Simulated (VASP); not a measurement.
# TaAlO3 (P3m1) in VASP: further runs, part 2 of 2

VASP 6.6.1. The steps go on from the part before.

## 3. Relaxation of cell and atoms, PBE

This run uses another cell than the first one, of 11.16 Å³/atom, 1.080 times its volume.

INCAR

```
ALGO = Normal
EDIFF = 1E-7
EDIFFG = -0.005
ENCUT = 520
GGA = PE
IBRION = 2
ISIF = 3
ISMEAR = 0
KPAR = 2
LASPH = T
LCHARG = F
LREAL = F
LWAVE = F
NELM = 120
NSW = 60
POTIM = 0.3
PREC = Accurate
SIGMA = 0.03
```

KPOINTS

```
k-points
0
Gamma
  10 10 4
```

POSCAR

```
TaAlO3                                  
1.0
    2.9289795740     -0.0000000000     -0.0000000000
   -1.4644897870      2.5365707183      0.0000000000
   -0.0000000000      0.0000000000      7.5135830301
  Ta              Al              O             
     1     1     3
Direct
     0.0000000000000000    0.0000000000000000    0.1621304714678853
     0.6666666699999979    0.3333333300000021    0.5502298592426129
     0.0000000000000000    0.0000000000000000    0.6309679571893658
     0.3333333300000021    0.6666666699999979    0.0012757838160468
     0.3333333300000021    0.6666666699999979    0.3624564482840950
```

Potentials or basis: VASP PAW PBE potentials, release 64 (Ta_pv, Al, O).

Run with:

```console
$ cat potpaw_PBE.64/Ta_pv/POTCAR potpaw_PBE.64/Al/POTCAR potpaw_PBE.64/O/POTCAR > POTCAR
$ mpirun -np 2 vasp_std > vasp.out
```

Run time: 8 min. Hardware: 2 MPI ranks of Intel Xeon Platinum 8375C at 2.90GHz (Ice Lake), shared host; peak memory 0.21 GiB.

Results (log left out):

```yaml
Free_energy: -42.6527 eV
Relaxed_volume: 11.39 Å³/atom
Relaxed_cell: a = 2.928 Å, b = 2.928 Å, c = 7.669 Å, α = 90.00°, β = 90.00°, γ = 120.00°
Space_group_after_relaxing_to_0.05_Å: P3m1 (No. 156)
Energy_gained_by_relaxing: 0.5 meV/atom
Ionic_steps: 20
Pressure_after_relaxing: 0.0 GPa
Largest_force_after_relaxing: 0.003 eV/Å
Band_gap_on_the_k_mesh: 0.71 eV, direct
```

Forces in eV/Å, atoms in the order of the input:
```
Ta   0.000  0.000 -0.001
Al   0.000  0.000 -0.001
O    0.000  0.000  0.003
O    0.000  0.000  0.000
O    0.000  0.000 -0.001
```

The path:
```
step  energy change (eV)  largest force (eV/Å)  pressure (GPa)  volume (Å³)
   1              0.0000                0.0074            0.26        55.82
   2             -0.0002                0.0432           -0.03        55.91
   3             -0.0002                0.0632           -0.18        55.96
   4             -0.0003                0.0474           -0.09        55.97
   5             -0.0004                0.0532            0.02        55.99
   6             -0.0006                0.0390            0.07        56.01
   7             -0.0010                0.0385            0.20        56.07
   8             -0.0011                0.1074            0.47        56.18
   9             -0.0011                0.0796            0.36        56.14
  10             -0.0012                0.0766            0.34        56.16
  11             -0.0015                0.0677            0.25        56.25
  12             -0.0018                0.0548            0.08        56.42
  13             -0.0020                0.0653           -0.25        56.76
  14             -0.0022                0.0403           -0.13        56.83
  15             -0.0023                0.0506            0.01        56.92
  16             -0.0024                0.0081           -0.02        56.93
  17             -0.0024                0.0143           -0.03        56.94
  18             -0.0024                0.0060            0.02        56.93
  19             -0.0024                0.0068            0.03        56.93
  20             -0.0024                0.0032            0.01        56.93
```

Final structure:
```
Ta Al O
1.0
     2.92788    0.00000    0.00000
    -1.46394    2.53562    0.00000
     0.00000    0.00000    7.66894
Ta Al O
1 1 3
Direct
  0.00000 0.00000 0.16544
  0.66667 0.33333 0.54570
  0.00000 0.00000 0.62570
  0.33333 0.66667 0.00791
  0.33333 0.66667 0.36231
```

Levels at points of the mesh, in eV from the valence-band top:
```tsv
k point	band 12	band 13	band 14	band 15	band 16	band 17	band 18	band 19	band 20
(0.00, 0.00, 0.00)	-5.60	-4.72	-4.72	-4.30	-0.32	0.71	1.59	1.59	3.32
(0.50, 0.00, 0.00)	-5.88	-5.04	-4.91	-4.47	-1.04	2.55	3.19	4.51	4.52
(0.00, 0.00, 0.50)	-5.61	-4.95	-4.71	-4.71	0.00	0.71	1.59	1.59	3.02
(0.50, 0.00, 0.50)	-5.90	-5.10	-4.69	-4.48	-1.05	2.46	3.14	4.53	4.56
```

Caveat: spin-orbit coupling is left out, which moves the levels of the heavy elements.

## 4. Single point, r2SCAN

This run uses another cell than the first one, of 11.39 Å³/atom, 1.101 times its volume.

INCAR

```
SYSTEM = TaAlO3
PREC = Accurate ; ENCUT = 520
EDIFF = 1E-6 ; ISMEAR = 0
SIGMA = 0.03 ; LREAL = .FALSE.
LASPH = .TRUE. ; NELM = 150
ALGO = Normal ; ISIF = 2
LWAVE = .FALSE. ; LCHARG = .FALSE.
METAGGA = R2SCAN ; LMIXTAU = .TRUE.
KPAR = 2
```

KPOINTS

```
Automatic mesh
0
G
  10 10 4
  0 0 0
```

POSCAR

```
TaAlO3                                  
1.0
    2.9278774987      0.0000000000      0.0000000000
   -1.4639387493      2.5356162931     -0.0000000000
    0.0000000000     -0.0000000000      7.6689438500
  Ta              Al              O             
     1     1     3
Direct
     0.0000000000000000    1.0000000000000000    0.1654412520972082
     0.6666666699999979    0.3333333300000021    0.5456961752645150
     0.0000000000000000    0.0000000000000000    0.6257021076591538
     0.3333333300000021    0.6666666699999979    0.0079114713339609
     0.3333333300000021    0.6666666699999979    0.3623095136451610
```

Potentials or basis: VASP PAW PBE potentials, release 64 (Ta_pv, Al, O).

Run with:

```console
$ cat potpaw_PBE.64/Ta_pv/POTCAR potpaw_PBE.64/Al/POTCAR potpaw_PBE.64/O/POTCAR > POTCAR
$ mpirun -np 2 vasp_std > vasp.out
```

OUTCAR:

```text
SYSTEM = TaAlO3
   PREC = Accurate
   ENCUT = 520
   EDIFF = 1E-6
   ISMEAR = 0
   LREAL = .FALSE.
   LASPH = .TRUE.
   NELM = 150
   ISIF = 2
   METAGGA = R2SCAN

 ion  position               nearest neighbor table
   1  0.000  0.000  0.165-   4 2.08   4 2.08   4 2.08   5 2.27   5 2.27   5 2.27   2 3.37   2 3.37
                             2 3.37
   2  0.667  0.333  0.546-   3 1.80   3 1.80   3 1.80   5 2.20   5 2.20   5 2.20   1 3.37   1 3.37
                             1 3.37
[... 761 lines left out ...]
  --------------------------------------------------------------------------------------
  -------------------------------------------------------------------------------------
  Total       -2.1167275     -2.1167275     -1.5828526     -0.0000000     -0.0000000     -0.0000000
  in kB      -59.5667009    -59.5667009    -44.5429594     -0.0000000     -0.0000000     -0.0000000
  external PRESSURE =     -54.5587871 kB  Pullay stress =       0.0000000 kB

 VOLUME and BASIS-vectors are now :
 -----------------------------------------------------------------------------
  energy-cutoff  :      520.00
  volume of cell :       56.93
      direct lattice vectors                 reciprocal lattice vectors
     2.927877499  0.000000000  0.000000000     0.341544344  0.197190719  0.000000000
    -1.463938749  2.535616293  0.000000000     0.000000000  0.394381438  0.000000000
     0.000000000  0.000000000  7.668943850     0.000000000  0.000000000  0.130396052

 POSITION                                       TOTAL-FORCE (eV/Angst)
 -----------------------------------------------------------------------------------
      0.00000      0.00000      1.26876        -0.000000      0.000000     -0.282859
      1.46394      0.84521      4.18491         0.000000      0.000000      0.217378
      0.00000      0.00000      4.79847         0.000000      0.000000     -0.390149
     -0.00000      1.69041      0.06067         0.000000      0.000000      0.352961
     -0.00000      1.69041      2.77853        -0.000000     -0.000000      0.102670
 -----------------------------------------------------------------------------------
    total drift:                                0.000044     -0.000025     -0.003097

  FREE ENERGIE OF THE ION-ELECTRON SYSTEM (eV)
  ---------------------------------------------------
  free  energy   TOTEN  =       -86.6637972364 eV

  energy  without entropy=      -86.6637972364  energy(sigma->0) =      -86.66379724
```

stdout:

```text
POSCAR found type information on POSCAR TaAlO
 POSCAR found :  3 types and       5 ions
 scaLAPACK will be used
 -----------------------------------------------------------------------------
|                                                                             |
|                                                                             |
|     You enforced a specific xc type in the INCAR file but a different       |
|     I HOPE YOU KNOW WHAT YOU ARE DOING!                                     |
|                                                                             |
 -----------------------------------------------------------------------------

 LDA part: xc-table for (None), standard interpolation
 POSCAR, INCAR and KPOINTS ok, starting setup
 FFT: planning ... GRIDC
 FFT: planning ... GRID_SOFT
 FFT: planning ... GRID
 WAVECAR not read
 entering main loop
```

Run time: 3 min. Hardware: 2 MPI ranks of Intel Xeon Platinum 8375C at 2.90GHz (Ice Lake), shared host; peak memory 0.21 GiB.

Results:

| Property | Result |
| --- | --- |
| Free energy | -86.6638 eV |
| Pressure | -5.5 GPa |
| Largest force | 0.390 eV/Å |
| Band gap on the k mesh | 1.18 eV, indirect (least direct gap 1.24 eV) |

Forces in eV/Å, atoms in the order of the input:
```
Ta   0.000  0.000 -0.283
Al   0.000  0.000  0.217
O    0.000  0.000 -0.390
O    0.000  0.000  0.353
O    0.000  0.000  0.103
```

Caveat: the PAW data sets were made with another functional, which shifts forces and pressure a little; spin-orbit coupling is left out, which moves the levels of the heavy elements.
